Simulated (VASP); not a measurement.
# ScB2 (Fm-3m) in VASP: relaxation of cell and atoms with PBEsol

Aim: the relaxation of cell and atoms of ScB2 with PBEsol.

Program: VASP 6.6.1. These are calculated values, not measurements. Logs are shortened: lines on timing, memory, paths and dates and some standing lists are left out, and cuts for length are marked.

### 1 The cell of the first run

It takes space group Fm-3m (No. 225, cubic). The conventional cell has a = 5.340 Å, b = 5.340 Å, c = 5.340 Å, α = 90.00°, β = 90.00°, γ = 90.00°. Within 3.1 Å of Sc (site symmetry m-3m) lie 8 B at 2.31 Å. Within 3.1 Å of B (site symmetry -43m) lie 4 Sc at 2.31 Å and 6 B at 2.67 Å.

### 2 Relaxation of cell and atoms, PBEsol

INCAR

```
PREC = Accurate ; ENCUT = 500
EDIFF = 1E-7 ; ISMEAR = 0
SIGMA = 0.1 ; LREAL = False
LASPH = True ; NELM = 120
ALGO = Normal ; ISIF = 3
LWAVE = False ; LCHARG = False
GGA = PS ; IBRION = 2
NSW = 80 ; EDIFFG = -0.02
GGA_COMPAT = False ; NELMIN = 4
```

KPOINTS

```
Automatic mesh
0
Gamma
  8 8 8
```

POSCAR

```
ScB2
1.0
    0.0000000000      2.6699431367      2.6699431367
    2.6699431367      0.0000000000      2.6699431367
    2.6699431367      2.6699431367      0.0000000000
Sc B
1 2
Direct
    0.0000000000      0.0000000000      0.0000000000
    0.2500000000      0.2500000000      0.2500000000
    0.7500000000      0.7500000000      0.7500000000
```

Potentials or basis: VASP PAW PBE potentials, release 64 (Sc_sv, B).

Started as:

```
cat potpaw_PBE.64/Sc_sv/POTCAR potpaw_PBE.64/B/POTCAR > POTCAR
mpirun -np 1 vasp_std > vasp.out
```

OUTCAR:

```text
PREC = Accurate
   ENCUT = 500
   EDIFF = 1E-7
   ISMEAR = 0
   LREAL = False
   LASPH = True
   NELM = 120
   ISIF = 3
   GGA = PS
   IBRION = 2
   NSW = 80
   EDIFFG = -0.02
   NELMIN = 4

 ion  position               nearest neighbor table
   1  0.000  0.000  0.000-   3 2.31   3 2.31   3 2.31   2 2.31   2 2.31   2 2.31   3 2.31   2 2.31

   2  0.250  0.250  0.250-   1 2.31   1 2.31   1 2.31   1 2.31
   3  0.750  0.750  0.750-   1 2.31   1 2.31   1 2.31   1 2.31

  LATTYP: Found a face centered cubic cell.
 ALAT       =     5.3398862734

  Lattice vectors:

 A1 = (   0.0000000000,   2.6699431367,   2.6699431367)
 A2 = (   2.6699431367,   0.0000000000,   2.6699431367)
 A3 = (   2.6699431367,   2.6699431367,   0.0000000000)

Analysis of symmetry for initial positions (statically):
=====================================================================
 Subroutine PRICEL returns:
 Original cell was already a primitive cell.

 Routine SETGRP: Setting up the symmetry group for a
 face centered cubic supercell.

 Subroutine GETGRP returns: Found 48 space group operations
 (whereof 48 operations were pure point group operations)
 out of a pool of 48 trial point group operations.

The static configuration has the point symmetry O_h .

Analysis of symmetry for dynamics (positions and initial velocities):
=====================================================================
 Subroutine PRICEL returns:
 Original cell was already a primitive cell.

 Routine SETGRP: Setting up the symmetry group for a
 face centered cubic supercell.

 Subroutine GETGRP returns: Found 48 space group operations
 (whereof 48 operations were pure point group operations)
 out of a pool of 48 trial point group operations.

The dynamic configuration has the point symmetry O_h .

 Subroutine INISYM returns: Found 48 space group operations
 (whereof 48 operations are pure point group operations),
 and found     1 'primitive' translations

----------------------------------------------------------------------------------------

                                     Primitive cell

  volume of cell :      38.0659

  direct lattice vectors                    reciprocal lattice vectors
     0.000000000  2.669943137  2.669943137    -0.187269906  0.187269906  0.187269906
     2.669943137  0.000000000  2.669943137     0.187269906 -0.187269906  0.187269906
     2.669943137  2.669943137  0.000000000     0.187269906  0.187269906 -0.187269906

  length of vectors
     3.775869795  3.775869795  3.775869795     0.324360992  0.324360992  0.324360992

  position of ions in fractional coordinates (direct lattice)
     0.000000000  0.000000000  0.000000000
     0.250000000  0.250000000  0.250000000
     0.750000000  0.750000000  0.750000000

  ion indices of the primitive-cell ions
   primitive index   ion index
                 1           1
                 2           2
                 3           3

----------------------------------------------------------------------------------------

 KPOINTS: Automatic mesh

Automatic generation of k-mesh.
 Grid dimensions read from file:
 generate k-points for:    8    8    8

 Generating k-lattice:

  Cartesian coordinates                     Fractional coordinates (reciprocal lattice)
    -0.023408738  0.023408738  0.023408738     0.125000000  0.000000000  0.000000000
     0.023408738 -0.023408738  0.023408738     0.000000000  0.125000000  0.000000000
     0.023408738  0.023408738 -0.023408738     0.000000000  0.000000000  0.125000000

  Length of vectors
     0.040545124  0.040545124  0.040545124

  Shift w.r.t. Gamma in fractional coordinates (k-lattice)
     0.000000000  0.000000000  0.000000000

 Subroutine IBZKPT returns following result:
 ===========================================

 Found     29 irreducible k-points:

 Following reciprocal coordinates:
            Coordinates               Weight
  0.000000  0.000000  0.000000      1.000000
  0.125000  0.000000  0.000000      8.000000
  0.250000  0.000000  0.000000      8.000000
  0.375000  0.000000  0.000000      8.000000
  0.500000  0.000000  0.000000      4.000000
  0.125000  0.125000  0.000000      6.000000
[... 16 lines left out ...]
  0.500000  0.250000  0.125000     48.000000
 -0.375000  0.250000  0.125000     24.000000
 [... further k-points ...]
   k-points           NKPTS =     29   k-points in BZ     NKDIM =     29   number of bands    NBANDS=     12
   number of dos      NEDOS =    301   number of ions     NIONS =      3
   total plane-waves  NPLWV =  21952
   dimension x,y,z NGX =    28 NGY =   28 NGZ =   28
   dimension x,y,z NGXF=    56 NGYF=   56 NGZF=   56
   ions per type =               1   2
   NGX,Y,Z   is equivalent  to a cutoff of  12.33, 12.33, 12.33 a.u.
   NGXF,Y,Z  is equivalent  to a cutoff of  24.66, 24.66, 24.66 a.u.
 SYSTEM =  unknown system
   PREC   = accura    normal or accurate (medium, high low for compatibility)
   ISTART =      0    job   : 0-new  1-cont  2-samecut
   ICHARG =      2    charge: 1-file 2-atom 10-const
   ISPIN  =      1    spin polarized calculation?
   LNONCOLLINEAR =      F non collinear calculations
   LSORBIT =      F    spin-orbit coupling
   LASPH  =      T    aspherical Exc in radial PAW
   ENCUT  =  500.0 eV  36.75 Ry    6.06 a.u.   6.88  6.88  6.88*2*pi/ulx,y,z
   NELM   =    120;   NELMIN=  4; NELMDL= -5     # of ELM steps
   EDIFF  = 0.1E-06   stopping-criterion for ELM
   LREAL  =      F    real-space projection
   EDIFFG = -.2E-01   stopping-criterion for IOM
   NSW    =     80    number of steps for IOM
   IBRION =      2    ionic relax: 0-MD 1-quasi-New 2-CG
   NFREE  =      1    steps in history (QN), initial steepest desc. (CG)
   ISIF   =      3    stress and relaxation
   ISYM   =      2    0-nonsym 1-usesym 2-fastsym
   POTIM  = 0.5000    time-step for ionic-motion
   TEBEG  =    0.0;   TEEND  =   0.0 temperature during run
   PSTRESS=    0.0 pullay stress
   NELECT =      17.0000    total number of electrons
   NUPDOWN=      -1.0000    fix difference up-down
   EMIN   =  10.00;   EMAX   =-10.00  energy-range for DOS
   EFERMI =   0.00;   METHOD = LEGACY
   ISMEAR =     0;   SIGMA  =   0.10  broadening in eV -4-tet -1-fermi 0-gaus
   EFERMI_NEDOS =   21; number of points for ismear=-14 and -15
   IALGO  =     38    algorithm
   IMIX   =      4    mixing-type and parameters
     AMIX     =   0.40;   BMIX     =  1.00
     AMIX_MAG =   1.60;   BMIX_MAG =  1.00
  volume/ion in A,a.u.               =      12.69        85.63
  Fermi-wavevector in a.u.,A,eV,Ry     =   1.251351  2.364710 21.305080  1.565879
  Thomas-Fermi vector in A             =   2.385302
   LORBIT       =      0    0 simple, 1 ext, 2 COOP (PROOUT), +10 PAW based schemes
   GGA     = PS    functional components
   LHFCALC =     F    Hartree Fock is set to
   AEXX    =    0.0000 exact exchange contribution
   IVDW    =     0    specifies the selected vdW correction
   LEPSILON=     F    determine dielectric tensor
   LRPA    =     F    only Hartree local field effects (RPA)
 conjugate gradient relaxation of ions
 non-spin polarized calculation
 Gauss-broadening in eV      SIGMA  =   0.10
  energy-cutoff  :      500.00
  volume of cell :       38.07
 maximum number of plane-waves:       982
   NGX = 13   NGY = 13   NGZ = 13

--------------------------------------- Ionic step        1  -------------------------------------------

 number of electron      16.9999996 magnetization

 Free energy of the ion-electron system (eV)
  ---------------------------------------------------
  ext. energy  EPLUGINS =         0.00000000
  ---------------------------------------------------
  free energy    TOTEN  =       -17.80720752 eV

  energy without entropy =      -17.79987568  energy(sigma->0) =      -17.80354160

------------------------ aborting loop because EDIFF is reached ----------------------------------------

  FORCE on cell =-STRESS in cart. coord.  units (eV):
  Direction    XX          YY          ZZ          XY          YZ          ZX
  --------------------------------------------------------------------------------------
  -------------------------------------------------------------------------------------
  Total        0.0809246      0.0809246      0.0809246      0.0000000     -0.0000000      0.0000000
  in kB        3.4060807      3.4060807      3.4060807      0.0000000     -0.0000000      0.0000000
  external PRESSURE =       3.4060807 kB  Pullay stress =       0.0000000 kB

 VOLUME and BASIS-vectors are now :
 -----------------------------------------------------------------------------
  energy-cutoff  :      500.00
  volume of cell :       38.07
      direct lattice vectors                 reciprocal lattice vectors
     0.000000000  2.669943137  2.669943137    -0.187269906  0.187269906  0.187269906
     2.669943137  0.000000000  2.669943137     0.187269906 -0.187269906  0.187269906
     2.669943137  2.669943137  0.000000000     0.187269906  0.187269906 -0.187269906

 POSITION                                       TOTAL-FORCE (eV/Angst)
 -----------------------------------------------------------------------------------
      0.00000      0.00000      0.00000         0.000000      0.000000      0.000000
      1.33497      1.33497      1.33497         0.000000      0.000000      0.000000
      4.00491      4.00491      4.00491        -0.000000     -0.000000     -0.000000
 -----------------------------------------------------------------------------------
    total drift:                               -0.000000     -0.000000      0.000000

  FREE ENERGIE OF THE ION-ELECTRON SYSTEM (eV)
  ---------------------------------------------------
  free  energy   TOTEN  =       -17.8072075170 eV

  energy  without entropy=      -17.7998756791  energy(sigma->0) =      -17.80354160

--------------------------------------- Ionic step        2  -------------------------------------------

 number of electron      16.9999996 magnetization

 Free energy of the ion-electron system (eV)
  ---------------------------------------------------
  ext. energy  EPLUGINS =         0.00000000
  ---------------------------------------------------
  free energy    TOTEN  =       -17.80733058 eV

  energy without entropy =      -17.79999692  energy(sigma->0) =      -17.80366375

 E-fermi :   3.7265     XC(G=0): -10.9309

 val. band max:        3.5470584963   @ k =   0.3750   0.2500   0.1250
 cond. band min:       3.7393530596   @ k =  -0.3750   0.3750   0.1250
 fundamental gap:      0.1922945634
 Fermi energy:         3.7265177039

 k-point     1 :       0.0000    0.0000    0.0000
  band No.  band energies     occupation
      1     -43.8112      2.00000
      2     -22.6134      2.00000
      3     -22.6134      2.00000
      4     -22.6134      2.00000
      5      -5.6640      2.00000
      6       1.5915      2.00000
      7       1.5915      2.00000
      8       1.5915      2.00000
      9       4.0350      0.00001
     10       6.8533      0.00000
     11       6.8533      0.00000
     12       8.6501      0.00000

 k-point     2 :       0.1250    0.0000    0.0000
  band No.  band energies     occupation
      1     -43.8093      2.00000
      2     -22.6385      2.00000
      3     -22.6173      2.00000
      4     -22.6173      2.00000
      5      -5.4231      2.00000
      6       0.8967      2.00000
      7       1.7343      2.00000
      8       1.7343      2.00000
      9       4.8437      0.00000
     10       6.3210      0.00000
     11       6.3210      0.00000
     12       8.3513      0.00000
[... 316 lines left out ...]
 k-point    24 :      -0.3750    0.2500    0.1250
  band No.  band energies     occupation
      1     -43.7959      2.00000
      2     -22.7594      2.00000
      3     -22.6831      2.00000
      4     -22.6538      2.00000
      5      -2.4325      2.00000
      6      -1.7846      2.00000
      7       1.4327      2.00000
      8       2.4737      2.00000
      9       3.8200      0.18593
     10       5.0147      0.00000
     11       6.4075      0.00000
     12       8.0884      0.00000

 [... further k-points ...]

------------------------ aborting loop because EDIFF is reached ----------------------------------------

  FORCE on cell =-STRESS in cart. coord.  units (eV):
  Direction    XX          YY          ZZ          XY          YZ          ZX
  --------------------------------------------------------------------------------------
  -------------------------------------------------------------------------------------
  Total       -0.0198305     -0.0198305     -0.0198305     -0.0000000      0.0000000     -0.0000000
  in kB       -0.8314055     -0.8314055     -0.8314055     -0.0000000      0.0000000     -0.0000000
  external PRESSURE =      -0.8314055 kB  Pullay stress =       0.0000000 kB

 VOLUME and BASIS-vectors are now :
 -----------------------------------------------------------------------------
  energy-cutoff  :      500.00
  volume of cell :       38.21
      direct lattice vectors                 reciprocal lattice vectors
     0.000000000  2.673417637  2.673417637    -0.187026521  0.187026521  0.187026521
     2.673417637 -0.000000000  2.673417637     0.187026521 -0.187026521  0.187026521
     2.673417637  2.673417637 -0.000000000     0.187026521  0.187026521 -0.187026521

 POSITION                                       TOTAL-FORCE (eV/Angst)
 -----------------------------------------------------------------------------------
      0.00000      0.00000      0.00000        -0.000000      0.000000      0.000000
      1.33671      1.33671      1.33671         0.000000      0.000000      0.000000
      4.01013      4.01013      4.01013        -0.000000     -0.000000     -0.000000
 -----------------------------------------------------------------------------------
    total drift:                               -0.000000     -0.000000      0.000000

  FREE ENERGIE OF THE ION-ELECTRON SYSTEM (eV)
  ---------------------------------------------------
  free  energy   TOTEN  =       -17.8073305819 eV

  energy  without entropy=      -17.7999969180  energy(sigma->0) =      -17.80366375

 reached required accuracy - stopping structural energy minimisation
```

It took 36 s on 1 thread of Intel Xeon 8481C, shared host; peak memory 0.17 GiB.

What came out:

* Free energy: -17.8073 eV
* Relaxed volume: 12.74 Å³/atom
* Relaxed cell: a = 3.781 Å, b = 3.781 Å, c = 3.781 Å, α = 60.00°, β = 60.00°, γ = 60.00°
* Space group after relaxing (to 0.1 Å): Fm-3m (No. 225)
* Energy gained by relaxing: 0.0 meV/atom
* Ionic steps: 2
* Pressure after relaxing: -0.1 GPa
* Band gap on the k mesh: zero (an odd number of electrons rules out a gap without spin polarisation)

Step by step:
```
step  energy change (eV)  largest force (eV/Å)  pressure (GPa)  volume (Å³)
   1              0.0000                0.0000            0.34        38.07
   2             -0.0001                0.0000           -0.08        38.21
```

Final structure:
```
CELL_PARAMETERS angstrom
0.00000 2.67342 2.67342
2.67342 0.00000 2.67342
2.67342 2.67342 0.00000
ATOMIC_POSITIONS crystal
Sc 0.00000 0.00000 0.00000
B 0.25000 0.25000 0.25000
B 0.75000 0.75000 0.75000
```

Caveat: the PAW data sets were made with another functional, which shifts forces and pressure a little; an odd number of electrons without spin polarisation forces a metal; a magnetic or distorted state may lie lower.

The gap in the log of VASP goes by the Fermi energy; the results here count the filled bands.